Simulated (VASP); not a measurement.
# CsTlCl3 (P1) in VASP: notebook

CsTlCl3 is run at these levels: PBEsol; tasks: single point, molecular dynamics.

Everything below comes from runs of VASP 6.6.1. Logs are shortened: lines on timing, memory, paths and dates and some standing lists are left out, and cuts for length are marked.

## 1. The cell of the first run

The typed cell holds 10 atoms: a = 7.683 Å, b = 7.578 Å, c = 6.769 Å, α = 89.67°, β = 91.39°, γ = 118.28°.

## 2. Single point, PBEsol

The input, INCAR:

```
PREC = Accurate ; ENCUT = 520
EDIFF = 1E-6 ; ISMEAR = 0
SIGMA = 0.1 ; LREAL = False
LASPH = True ; NELM = 100
ALGO = Normal ; ISIF = 2
LWAVE = False ; LCHARG = False
GGA = PS ; NBANDS = 54
```

The input, KPOINTS:

```
regular mesh
0
Gamma
  2 2 2
```

The input, POSCAR:

```
CsTlCl3
1.0
    7.6808890000      0.1445270000     -0.0942560000
   -3.7152810000      6.6050680000      0.0231520000
   -0.0806470000     -0.0236880000      6.7689170000
Cs Cl Tl
2 6 2
Direct
    0.6495038751      0.2890671488      0.2413045033
    0.3095170640      0.6568768735      0.7558253155
    0.1639790096      0.8298023985      0.2637480147
    0.3181546151      0.1744637136      0.7406544943
    0.1396040101      0.3306256731      0.2613813805
    0.8430711503      0.1557376615      0.7479478439
    0.6738095219      0.8343320320      0.2262105053
    0.8492478644      0.6502721593      0.7580664094
    0.0112160683      0.9986926146      0.0004920211
    0.9991805867      0.0014377023      0.4782038958
```

Potentials or basis: VASP PAW PBE potentials, release 64 (Cs_sv, Cl, Tl_d).

Launch:

```
cat potpaw_PBE.64/Cs_sv/POTCAR potpaw_PBE.64/Cl/POTCAR potpaw_PBE.64/Tl_d/POTCAR > POTCAR
mpirun -np 1 vasp_std > vasp.out
```

OUTCAR:

```text
PREC = Accurate
   ENCUT = 520
   EDIFF = 1E-6
   ISMEAR = 0
   LREAL = False
   LASPH = True
   NELM = 100
   ISIF = 2
   GGA = PS

 ion  position               nearest neighbor table
   1  0.650  0.289  0.241-
   2  0.310  0.657  0.756-
   3  0.164  0.830  0.264-  10 2.66   9 2.74
   4  0.318  0.174  0.741-   9 2.76  10 2.77
   5  0.140  0.331  0.261-  10 2.65   9 2.83
   6  0.843  0.156  0.748-   9 2.71  10 2.76
   7  0.674  0.834  0.226-  10 2.75   9 2.78
   8  0.849  0.650  0.758-   9 2.84  10 3.02
   9  0.011  0.999  0.000-   6 2.71   3 2.74   4 2.76   7 2.78   5 2.83   8 2.84  10 3.24  10 3.53

  10  0.999  0.001  0.478-   5 2.65   3 2.66   7 2.75   6 2.76   4 2.77   8 3.02   9 3.24   9 3.53

  LATTYP: Found a triclinic cell.
 ALAT       =     7.6828268286
 B/A-ratio  =     0.9863959572
 C/A-ratio  =     0.8811130338
 COS(alpha) =     0.0058454993
 COS(beta)  =     0.0242436724
 COS(gamma) =     0.4737699737

  Lattice vectors:

 A1 = (   7.6808890000,   0.1445270000,  -0.0942560000)
 A2 = (   3.7152810000,  -6.6050680000,  -0.0231520000)
 A3 = (   0.0806470000,   0.0236880000,  -6.7689170000)

Analysis of symmetry for initial positions (statically):
=====================================================================
 Subroutine PRICEL returns:
 Original cell was already a primitive cell.

 Routine SETGRP: Setting up the symmetry group for a
 triclinic supercell.

 Subroutine GETGRP returns: Found  1 space group operations
 (whereof  1 operations were pure point group operations)
 out of a pool of  2 trial point group operations.

The static configuration has the point symmetry C_1 .

Analysis of symmetry for dynamics (positions and initial velocities):
=====================================================================
 Subroutine PRICEL returns:
 Original cell was already a primitive cell.

 Routine SETGRP: Setting up the symmetry group for a
 triclinic supercell.

 Subroutine GETGRP returns: Found  1 space group operations
 (whereof  1 operations were pure point group operations)
 out of a pool of  2 trial point group operations.

The dynamic configuration has the point symmetry C_1 .

 Subroutine INISYM returns: Found  1 space group operations
 (whereof  1 operations are pure point group operations),
 and found     1 'primitive' translations

----------------------------------------------------------------------------------------

                                     Primitive cell

  volume of cell :     346.9861

  direct lattice vectors                    reciprocal lattice vectors
     7.680889000  0.144527000 -0.094256000     0.128851561  0.072471372  0.001788793
    -3.715281000  6.605068000  0.023152000    -0.002812961  0.149814914  0.000490767
    -0.080647000 -0.023688000  6.768917000     0.001803857  0.000496733  0.147757351

  length of vectors
     7.682826829  7.578309324  6.769438855     0.147844595  0.149842124  0.147769196

  position of ions in fractional coordinates (direct lattice)
     0.649503875  0.289067149  0.241304503
     0.309517064  0.656876874  0.755825315
     0.163979010  0.829802398  0.263748015
     0.318154615  0.174463714  0.740654494
     0.139604010  0.330625673  0.261381380
     0.843071150  0.155737661  0.747947844
     0.673809522  0.834332032  0.226210505
     0.849247864  0.650272159  0.758066409
     0.011216068  0.998692615  0.000492021
     0.999180587  0.001437702  0.478203896

  ion indices of the primitive-cell ions
   primitive index   ion index
                 1           1
                 2           2
                 3           3
                 4           4
                 5           5
                 6           6
                 7           7
                 8           8
                 9           9
                10          10

----------------------------------------------------------------------------------------

 KPOINTS: regular mesh

Automatic generation of k-mesh.
 Grid dimensions read from file:
 generate k-points for:    2    2    2

 Generating k-lattice:

  Cartesian coordinates                     Fractional coordinates (reciprocal lattice)
     0.064425780  0.036235686  0.000894397     0.500000000 -0.000000000  0.000000000
    -0.001406481  0.074907457  0.000245383    -0.000000000  0.500000000  0.000000000
     0.000901929  0.000248367  0.073878675     0.000000000 -0.000000000  0.500000000

  Length of vectors
     0.073922297  0.074921062  0.073884598

  Shift w.r.t. Gamma in fractional coordinates (k-lattice)
     0.000000000  0.000000000  0.000000000

 Subroutine IBZKPT returns following result:
 ===========================================

 Found      8 irreducible k-points:

 Following reciprocal coordinates:
            Coordinates               Weight
  0.000000  0.000000  0.000000      1.000000
  0.500000 -0.000000  0.000000      1.000000
 -0.000000  0.500000  0.000000      1.000000
  0.500000  0.500000  0.000000      1.000000
  0.000000  0.000000  0.500000      1.000000
  0.500000 -0.000000  0.500000      1.000000
 -0.000000  0.500000  0.500000      1.000000
  0.500000  0.500000  0.500000      1.000000
   k-points           NKPTS =      8   k-points in BZ     NKDIM =      8   number of bands    NBANDS=     54
   number of dos      NEDOS =    301   number of ions     NIONS =     10
   total plane-waves  NPLWV = 168000
   dimension x,y,z NGX =    60 NGY =   56 NGZ =   50
   dimension x,y,z NGXF=   120 NGYF=  112 NGZF=  100
   ions per type =               2   6   2
   NGX,Y,Z   is equivalent  to a cutoff of  12.98, 12.28, 12.28 a.u.
   NGXF,Y,Z  is equivalent  to a cutoff of  25.97, 24.57, 24.56 a.u.
 SYSTEM =  unknown system
   PREC   = accura    normal or accurate (medium, high low for compatibility)
   ISTART =      0    job   : 0-new  1-cont  2-samecut
   ICHARG =      2    charge: 1-file 2-atom 10-const
   ISPIN  =      1    spin polarized calculation?
   LNONCOLLINEAR =      F non collinear calculations
   LSORBIT =      F    spin-orbit coupling
   LASPH  =      T    aspherical Exc in radial PAW
   ENCUT  =  520.0 eV  38.22 Ry    6.18 a.u.  14.28 14.09 12.59*2*pi/ulx,y,z
   NELM   =    100;   NELMIN=  2; NELMDL= -5     # of ELM steps
   EDIFF  = 0.1E-05   stopping-criterion for ELM
   LREAL  =      F    real-space projection
[... 7 lines left out ...]
   TEBEG  =    0.0;   TEEND  =   0.0 temperature during run
   PSTRESS=    0.0 pullay stress
   NELECT =      86.0000    total number of electrons
   NUPDOWN=      -1.0000    fix difference up-down
   EMIN   =  10.00;   EMAX   =-10.00  energy-range for DOS
   EFERMI =   0.00;   METHOD = LEGACY
   ISMEAR =     0;   SIGMA  =   0.10  broadening in eV -4-tet -1-fermi 0-gaus
   EFERMI_NEDOS =   21; number of points for ismear=-14 and -15
   IALGO  =     38    algorithm
   IMIX   =      4    mixing-type and parameters
     AMIX     =   0.40;   BMIX     =  1.00
     AMIX_MAG =   1.60;   BMIX_MAG =  1.00
  volume/ion in A,a.u.               =      34.70       234.16
  Fermi-wavevector in a.u.,A,eV,Ry     =   1.028340  1.943282 14.387946  1.057484
  Thomas-Fermi vector in A             =   2.162332
   LORBIT       =      0    0 simple, 1 ext, 2 COOP (PROOUT), +10 PAW based schemes
   GGA     = PS    functional components
   LHFCALC =     F    Hartree Fock is set to
   AEXX    =    0.0000 exact exchange contribution
   IVDW    =     0    specifies the selected vdW correction
   LEPSILON=     F    determine dielectric tensor
   LRPA    =     F    only Hartree local field effects (RPA)
 non-spin polarized calculation
 Gauss-broadening in eV      SIGMA  =   0.10
  energy-cutoff  :      520.00
  volume of cell :      346.99
 maximum number of plane-waves:      9366
 NGX is ok and might be reduce to    60
   NGX = 29   NGY = 29   NGZ = 25

 number of electron      86.0000001 magnetization

 Free energy of the ion-electron system (eV)
  ---------------------------------------------------
  ext. energy  EPLUGINS =         0.00000000
  ---------------------------------------------------
  free energy    TOTEN  =       -30.82594801 eV

  energy without entropy =      -30.80150572  energy(sigma->0) =      -30.81372686

 E-fermi :   1.4275     XC(G=0):  -7.9846

 val. band max:        1.2282308913   @ k =  -0.0000   0.5000   0.0000
 cond. band min:       1.4418817005   @ k =   0.5000  -0.0000   0.5000
 fundamental gap:      0.2136508093
 Fermi energy:         1.4274545772

 k-point     1 :       0.0000    0.0000    0.0000
  band No.  band energies     occupation
      1     -19.8038      2.00000
      2     -19.7180      2.00000
      3     -13.8356      2.00000
      4     -13.5483      2.00000
      5     -13.4390      2.00000
      6     -13.3412      2.00000
[... 46 lines left out ...]
     53       6.8747      0.00000
     54       7.0333      0.00000

 k-point     2 :       0.5000   -0.0000    0.0000
  band No.  band energies     occupation
      1     -19.8034      2.00000
      2     -19.7179      2.00000
      3     -13.8189      2.00000
      4     -13.5497      2.00000
      5     -13.4498      2.00000
      6     -13.3356      2.00000
[... 46 lines left out ...]
     53       7.1315      0.00000
     54       7.2493      0.00000

 k-point     3 :      -0.0000    0.5000    0.0000
  band No.  band energies     occupation
      1     -19.8034      2.00000
      2     -19.7178      2.00000
      3     -13.7972      2.00000
      4     -13.5992      2.00000
      5     -13.4287      2.00000
      6     -13.3436      2.00000
[... 46 lines left out ...]
     53       7.0847      0.00000
     54       7.2957      0.00000

 k-point     4 :       0.5000    0.5000    0.0000
  band No.  band energies     occupation
      1     -19.8033      2.00000
      2     -19.7178      2.00000
      3     -13.7833      2.00000
      4     -13.6160      2.00000
      5     -13.4193      2.00000
      6     -13.3357      2.00000
[... 46 lines left out ...]
     53       7.1609      0.00000
     54       7.2891      0.00000

 k-point     5 :       0.0000    0.0000    0.5000
  band No.  band energies     occupation
      1     -19.8034      2.00000
      2     -19.7179      2.00000
      3     -13.7633      2.00000
      4     -13.5399      2.00000
      5     -13.4906      2.00000
      6     -13.3587      2.00000
[... 46 lines left out ...]
     53       7.2390      0.00000
     54       7.3245      0.00000

 k-point     6 :       0.5000   -0.0000    0.5000
  band No.  band energies     occupation
      1     -19.8031      2.00000
      2     -19.7176      2.00000
      3     -13.7496      2.00000
      4     -13.5394      2.00000
      5     -13.4629      2.00000
      6     -13.3814      2.00000
[... 46 lines left out ...]
     53       7.2068      0.00000
     54       7.4408      0.00000

 k-point     7 :      -0.0000    0.5000    0.5000
  band No.  band energies     occupation
      1     -19.8031      2.00000
      2     -19.7175      2.00000
      3     -13.7234      2.00000
      4     -13.5807      2.00000
      5     -13.4827      2.00000
      6     -13.3682      2.00000
[... 46 lines left out ...]
     53       7.2299      0.00000
     54       7.3368      0.00000

 k-point     8 :       0.5000    0.5000    0.5000
  band No.  band energies     occupation
      1     -19.8031      2.00000
      2     -19.7175      2.00000
      3     -13.7086      2.00000
      4     -13.5986      2.00000
      5     -13.4579      2.00000
      6     -13.3660      2.00000
[... 46 lines left out ...]
     53       7.2768      0.00000
     54       7.3240      0.00000

------------------------ aborting loop because EDIFF is reached ----------------------------------------

  FORCE on cell =-STRESS in cart. coord.  units (eV):
  Direction    XX          YY          ZZ          XY          YZ          ZX
  --------------------------------------------------------------------------------------
  -------------------------------------------------------------------------------------
  Total        1.8464634     -0.4971190      2.3142982     -0.6202629     -0.3310555     -0.0442071
  in kB        8.5258790     -2.2954022     10.6860640     -2.8640084     -1.5286189     -0.2041221
  external PRESSURE =       5.6388469 kB  Pullay stress =       0.0000000 kB

 VOLUME and BASIS-vectors are now :
 -----------------------------------------------------------------------------
  energy-cutoff  :      520.00
  volume of cell :      346.99
      direct lattice vectors                 reciprocal lattice vectors
     7.680889000  0.144527000 -0.094256000     0.128851561  0.072471372  0.001788793
    -3.715281000  6.605068000  0.023152000    -0.002812961  0.149814914  0.000490767
    -0.080647000 -0.023688000  6.768917000     0.001803857  0.000496733  0.147757351

 POSITION                                       TOTAL-FORCE (eV/Angst)
 -----------------------------------------------------------------------------------
      3.89534      1.99746      1.57884        -0.023835      0.137291     -0.001206
     -0.12407      4.36555      5.10215         0.048092     -0.032968     -0.019004
     -1.84471      5.49835      1.78904         0.742248     -0.362586      0.012107
      1.73580      1.18078      4.98748         0.534689      0.209103     -0.023587
     -0.17716      2.19779      1.76376         0.016069      0.504648     -0.143716
      5.83661      1.13279      4.98694        -0.622804      0.273946     -0.166512
      2.05744      5.60285      1.48701        -0.392055     -0.212945      0.103781
      4.04590      4.39987      5.06630        -0.001471      0.146281     -0.129312
     -3.62431      6.59804      0.02539        -0.078564     -0.265994     -0.599494
      7.63069      0.14258      3.14278        -0.222369     -0.396776      0.966944
 -----------------------------------------------------------------------------------
    total drift:                                0.000242      0.000062     -0.000139

  FREE ENERGIE OF THE ION-ELECTRON SYSTEM (eV)
  ---------------------------------------------------
  free  energy   TOTEN  =       -30.8259480099 eV

  energy  without entropy=      -30.8015057160  energy(sigma->0) =      -30.81372686
```

Run time: 1.9 min. Hardware: 1 thread of AMD EPYC 9R45 (Zen 5), shared host; peak memory 0.42 GiB.

Results:

* Free energy: -30.8259 eV
* Pressure: 0.6 GPa
* Largest force: 1.069 eV/Å
* Band gap on the k mesh: zero (bands 43 and 44 overlap by 0.38 eV)

Forces on the atoms (eV/Å):
```
Cs  -0.024  0.137 -0.001
Cs   0.048 -0.033 -0.019
Cl   0.742 -0.363  0.012
Cl   0.535  0.209 -0.024
Cl   0.016  0.505 -0.144
Cl  -0.623  0.274 -0.167
Cl  -0.392 -0.213  0.104
Cl  -0.001  0.146 -0.129
Tl  -0.079 -0.266 -0.599
Tl  -0.222 -0.397  0.967
```

Levels at points of the mesh, in eV from the Fermi level:
```csv
k point,band 41,band 42,band 43,band 44,band 45,band 46
"(0.00, 0.00, 0.00)",-2.08,-1.96,-0.47,-0.29,3.30,3.97
"(0.50, 0.00, 0.00)",-2.24,-1.97,-0.24,0.08,3.52,4.10
"(0.00, 0.50, 0.00)",-2.26,-2.11,-0.20,0.21,3.67,4.22
"(0.50, 0.50, 0.00)",-2.25,-2.07,-0.20,0.24,3.54,4.30
"(0.00, 0.00, 0.50)",-2.13,-2.03,-0.24,-0.20,3.91,3.93
"(0.50, 0.00, 0.50)",-2.26,-2.06,0.01,0.06,4.29,4.33
"(0.00, 0.50, 0.50)",-2.29,-2.17,0.08,0.13,4.34,4.41
"(0.50, 0.50, 0.50)",-2.27,-2.17,0.10,0.16,4.41,4.48
```

Caveat: the k points lie up to 0.47 Å⁻¹ apart; the PAW data sets were made with another functional, which shifts forces and pressure a little; spin-orbit coupling is left out, which moves the levels of the heavy elements.

## 3. Single point, PBEsol

The input, INCAR:

```
SYSTEM = CsTlCl3
PREC = Accurate ; ENCUT = 520
EDIFF = 1E-6 ; ISMEAR = 0
SIGMA = 0.1 ; LREAL = .FALSE.
LASPH = .TRUE. ; NELM = 100
ALGO = Normal ; ISIF = 2
LWAVE = .FALSE. ; LCHARG = .FALSE.
GGA = PS ; NBANDS = 54
```

The input, KPOINTS:

```
Automatic mesh
0
G
  2 2 2
  0 0 0
```

The input, POSCAR:

```
CsTlCl3
1.0
    7.6808890000      0.1445270000     -0.0942560000
   -3.7152810000      6.6050680000      0.0231520000
   -0.0806470000     -0.0236880000      6.7689170000
Cs Cl Tl
2 6 2
Direct
    0.6492397294      0.2875234421      0.2395118742
    0.3096883772      0.6562374428      0.7573567202
    0.1667559591      0.8269791885      0.2653036708
    0.3167749889      0.1784499631      0.7371107475
    0.1318941303      0.3317083199      0.2693039525
    0.8427170686      0.1570393143      0.7498615164
    0.6724789062      0.8344149937      0.2245918802
    0.8434534297      0.6476332658      0.7562290306
    0.0119963139      1.0008216203     -0.0000148174
    1.0008530542      0.0005564498      0.4781188073
```

Potentials or basis: VASP PAW PBE potentials, release 64 (Cs_sv, Cl, Tl_d).

Launch:

```
cat potpaw_PBE.64/Cs_sv/POTCAR potpaw_PBE.64/Cl/POTCAR potpaw_PBE.64/Tl_d/POTCAR > POTCAR
mpirun -np 1 vasp_std > vasp.out
```

Wall time 1.9 min (1 thread of AMD EPYC 9R45 (Zen 5), shared host); peak memory 0.42 GiB.

Results (log left out):

* Free energy: -30.8364 eV
* Pressure: 0.4 GPa
* Largest force: 1.055 eV/Å
* Band gap on the k mesh: zero (bands 43 and 44 overlap by 0.35 eV)

Forces on the atoms (eV/Å):
```
Cs  -0.028  0.144  0.009
Cs   0.035 -0.028 -0.032
Cl   0.578 -0.268  0.068
Cl   0.584  0.221 -0.072
Cl   0.045  0.459 -0.152
Cl  -0.575  0.228 -0.270
Cl  -0.313 -0.188  0.200
Cl   0.016  0.225 -0.164
Tl  -0.055 -0.321 -0.487
Tl  -0.287 -0.472  0.899
```

Stress tensor (GPa, compression positive):
```
 0.68 -0.22  0.01
-0.22 -0.39 -0.29
 0.01 -0.29  0.89
```

Levels at points of the mesh, in eV from the Fermi level:
```
           k point  band 41  band 42  band 43  band 44  band 45  band 46
(0.00, 0.00, 0.00)    -2.01    -1.86    -0.47    -0.27     3.30     4.00
(0.50, 0.00, 0.00)    -2.16    -1.87    -0.24     0.09     3.54     4.10
(0.00, 0.50, 0.00)    -2.17    -2.03    -0.19     0.22     3.73     4.19
(0.50, 0.50, 0.00)    -2.16    -2.00    -0.19     0.26     3.60     4.26
(0.00, 0.00, 0.50)    -2.07    -1.93    -0.25    -0.19     3.95     3.99
(0.50, 0.00, 0.50)    -2.17    -1.96     0.00     0.08     4.31     4.39
(0.00, 0.50, 0.50)    -2.22    -2.08     0.07     0.16     4.38     4.48
(0.50, 0.50, 0.50)    -2.18    -2.11     0.09     0.19     4.47     4.54
```

Caveat: the k points lie up to 0.47 Å⁻¹ apart; the PAW data sets were made with another functional, which shifts forces and pressure a little; spin-orbit coupling is left out, which moves the levels of the heavy elements.

(Part 1 of 2 ends here.)

The gap in the log of VASP goes by the Fermi energy; the results here count the filled bands.